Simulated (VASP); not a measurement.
A VASP calculation is set up with these files.

**POSCAR**
```
RuAl
1
    2.9900000000     0.0000000000     0.0000000000
    0.0000000000     2.9900000000     0.0000000000
    0.0000000000     0.0000000000     2.9900000000
Al Ru
1 1
Direct
  0.5401337793   0.5167224080   0.5000000000
  0.0000000000   0.0000000000   0.0000000000
```

File KPOINTS:
```
Automatic mesh
0
Gamma
9 9 9
0 0 0
```

**INCAR**
```
SYSTEM = RuAl
PREC = Accurate
ENCUT = 400
EDIFF = 1E-6
NELM = 100
ALGO = Normal
LREAL = .FALSE.
LASPH = .TRUE.
ISMEAR = 1
SIGMA = 0.1
GGA = PE
LMAXMIX = 4
LWAVE = .FALSE.
LCHARG = .FALSE.
ISIF = 2
IBRON = 2
NSW = 10
POTIM = 0.5
ISYM = 0
```

POTCAR, in this order: Al Ru_pv (PBE.64 set). Program: vasp_std.

The run wrote:

**standard output**
```
...
 bond charge predicted
       N       E                     dE             d eps       ncg     rms          rms(c)
DAV:   1    -0.141827206401E+02   -0.12191E-03   -0.59155E-06  8836   0.452E-02    0.113E-03
DAV:   2    -0.141827206274E+02    0.12751E-07   -0.27784E-07  4444   0.693E-03
      2 T=     1. E= -.14182583E+02 F= -.14182721E+02 E0= -.14182421E+02  EK= 0.13803E-03 SP= 0.00E+00 SK= 0.00E+00
 bond charge predicted
 prediction of wavefunctions
       N       E                     dE             d eps       ncg     rms          rms(c)
DAV:   1    -0.141829634020E+02   -0.24276E-03   -0.65835E-06  9016   0.631E-02    0.120E-03
DAV:   2    -0.141829634086E+02   -0.66136E-08   -0.51897E-07  4452   0.909E-03
      3 T=     3. E= -.14182583E+02 F= -.14182963E+02 E0= -.14182663E+02  EK= 0.38079E-03 SP= 0.00E+00 SK= 0.00E+00
 bond charge predicted
 prediction of wavefunctions
       N       E                     dE             d eps       ncg     rms          rms(c)
DAV:   1    -0.141833256575E+02   -0.36226E-03   -0.53325E-05  8808   0.140E-01    0.146E-03
DAV:   2    -0.141833258616E+02   -0.20412E-06   -0.27820E-06  8884   0.211E-02
      4 T=     6. E= -.14182583E+02 F= -.14183326E+02 E0= -.14183024E+02  EK= 0.74316E-03 SP= 0.00E+00 SK= 0.00E+00
 bond charge predicted
 prediction of wavefunctions
       N       E                     dE             d eps       ncg     rms          rms(c)
DAV:   1    -0.141838062735E+02   -0.48062E-03   -0.94850E-05  8812   0.187E-01    0.201E-03
DAV:   2    -0.141838066503E+02   -0.37673E-06   -0.50048E-06  9456   0.283E-02
      5 T=     9. E= -.14182583E+02 F= -.14183807E+02 E0= -.14183504E+02  EK= 0.12238E-02 SP= 0.00E+00 SK= 0.00E+00
 bond charge predicted
 prediction of wavefunctions
       N       E                     dE             d eps       ncg     rms          rms(c)
DAV:   1    -0.141844034159E+02   -0.59714E-03   -0.14742E-04  8808   0.233E-01    0.253E-03
DAV:   2    -0.141844040104E+02   -0.59447E-06   -0.77795E-06  9600   0.352E-02
      6 T=    14. E= -.14182583E+02 F= -.14184404E+02 E0= -.14184100E+02  EK= 0.18210E-02 SP= 0.00E+00 SK= 0.00E+00
 bond charge predicted
 prediction of wavefunctions
       N       E                     dE             d eps       ncg     rms          rms(c)
DAV:   1    -0.141851149114E+02   -0.71150E-03   -0.21138E-04  8808   0.279E-01    0.306E-03
DAV:   2    -0.141851157719E+02   -0.86058E-06   -0.11151E-05  9656   0.422E-02    0.218E-03
DAV:   3    -0.141851157042E+02    0.67718E-07   -0.15453E-07  4464   0.405E-03
      7 T=    20. E= -.14182583E+02 F= -.14185116E+02 E0= -.14184810E+02  EK= 0.25326E-02 SP= 0.00E+00 SK= 0.00E+00
 bond charge predicted
 prediction of wavefunctions
       N       E                     dE             d eps       ncg     rms          rms(c)
DAV:   1    -0.141859380222E+02   -0.82225E-03   -0.28532E-04  8816   0.325E-01    0.313E-03
DAV:   2    -0.141859393207E+02   -0.12984E-05   -0.15129E-05  9564   0.491E-02    0.207E-03
DAV:   3    -0.141859392600E+02    0.60649E-07   -0.15609E-07  4568   0.417E-03
      8 T=    26. E= -.14182583E+02 F= -.14185939E+02 E0= -.14185632E+02  EK= 0.33560E-02 SP= 0.00E+00 SK= 0.00E+00
 bond charge predicted
 prediction of wavefunctions
       N       E                     dE             d eps       ncg     rms          rms(c)
DAV:   1    -0.141868700415E+02   -0.93072E-03   -0.37113E-04  8788   0.370E-01    0.356E-03
DAV:   2    -0.141868717324E+02   -0.16909E-05   -0.19655E-05  9564   0.560E-02    0.235E-03
DAV:   3    -0.141868716520E+02    0.80400E-07   -0.20559E-07  4656   0.476E-03
      9 T=    33. E= -.14182583E+02 F= -.14186872E+02 E0= -.14186563E+02  EK= 0.42883E-02 SP= 0.00E+00 SK= 0.00E+00
 bond charge predicted
 prediction of wavefunctions
       N       E                     dE             d eps       ncg     rms          rms(c)
DAV:   1    -0.141879074479E+02   -0.10357E-02   -0.46716E-04  8808   0.415E-01    0.399E-03
DAV:   2    -0.141879095859E+02   -0.21380E-05   -0.24734E-05  9568   0.628E-02    0.263E-03
DAV:   3    -0.141879094856E+02    0.10026E-06   -0.25931E-07  4900   0.534E-03
     10 T=    41. E= -.14182584E+02 F= -.14187909E+02 E0= -.14187598E+02  EK= 0.53260E-02 SP= 0.00E+00 SK= 0.00E+00
 bond charge predicted
 prediction of wavefunctions
 wavefunctions rotated
```

OUTCAR:
```
------------------------ aborting loop because EDIFF is reached ----------------------------------------
  FORCE on cell =-STRESS in cart. coord.  units (eV):
  Direction    XX          YY          ZZ          XY          YZ          ZX
  --------------------------------------------------------------------------------------
  Total        0.4616880      0.6317910      0.6690138      0.1444105      0.0000069      0.0000158
  in kB       27.6723249     37.8678307     40.0988670      8.6555695      0.0004110      0.0009498
  external PRESSURE =      35.2130075 kB  Pullay stress =       0.0000000 kB
  kinetic pressure (ideal gas correction) =      0.19 kB
  total pressure  =     35.40 kB
  Total+kin.    28.156      37.959      40.099       8.866       0.000       0.001
  volume of cell :       26.73
      direct lattice vectors                 reciprocal lattice vectors
     2.990000000  0.000000000  0.000000000     0.334448161  0.000000000  0.000000000
     0.000000000  2.990000000  0.000000000     0.000000000  0.334448161  0.000000000
     0.000000000  0.000000000  2.990000000     0.000000000  0.000000000  0.334448161
 POSITION                                       TOTAL-FORCE (eV/Angst)
 -----------------------------------------------------------------------------------
      1.61120      1.54335      1.49500        -0.910536     -0.393111     -0.000043
      0.00101      0.00044      2.99000         0.910046      0.392905      0.000044
 -----------------------------------------------------------------------------------
    total drift:                               -0.000490     -0.000206      0.000001
  FREE ENERGIE OF THE ION-ELECTRON SYSTEM (eV)
  ---------------------------------------------------
  free  energy   TOTEN  =       -14.1879094856 eV

  energy  without entropy=      -14.1869762095  energy(sigma->0) =      -14.18759839
  ENERGY OF THE ELECTRON-ION-THERMOSTAT SYSTEM (eV)
  ---------------------------------------------------
% ion-electron   TOTEN  =       -14.187909  see above
  kinetic energy EKIN   =         0.005326
  kin. lattice  EKIN_LAT=         0.000000  (temperature   41.20 K)
  nose potential ES     =         0.000000
  nose kinetic   EPS    =         0.000000
  ---------------------------------------------------
  total energy   ETOTAL =       -14.182584 eV
```
(Selected blocks of OUTCAR.)

**Question.** The run ends quietly. Is anything wrong with it?

**Answer.** The cause: IBRION is misspelt, so VASP ignores the line and takes its default. The run ends without an error. Against the sound run, the energy per atom (σ→0) rises by 0.033 eV/atom; the pressure rises by 1.30 GPa; the largest force rises by 1.029 eV/Å. To mend it, set IBRION = 2, set NSW = 40, set EDIFFG = -0.01, remove IBRON, remove POTIM, remove ISYM.

The mended run (PBE GGA, plane waves, VASP's PBE PAW potentials (set 64)) converges, and its OSZICAR ends with
```
   5 F= -.14249645E+02 E0= -.14249259E+02  d E =-.353362E-04
```

The compound is RuAl in the CsCl type structure. The cell was not relaxed at this level, atoms are displaced from their ideal sites. The electron count is odd and the run is not spin-polarised, which forces a metal.
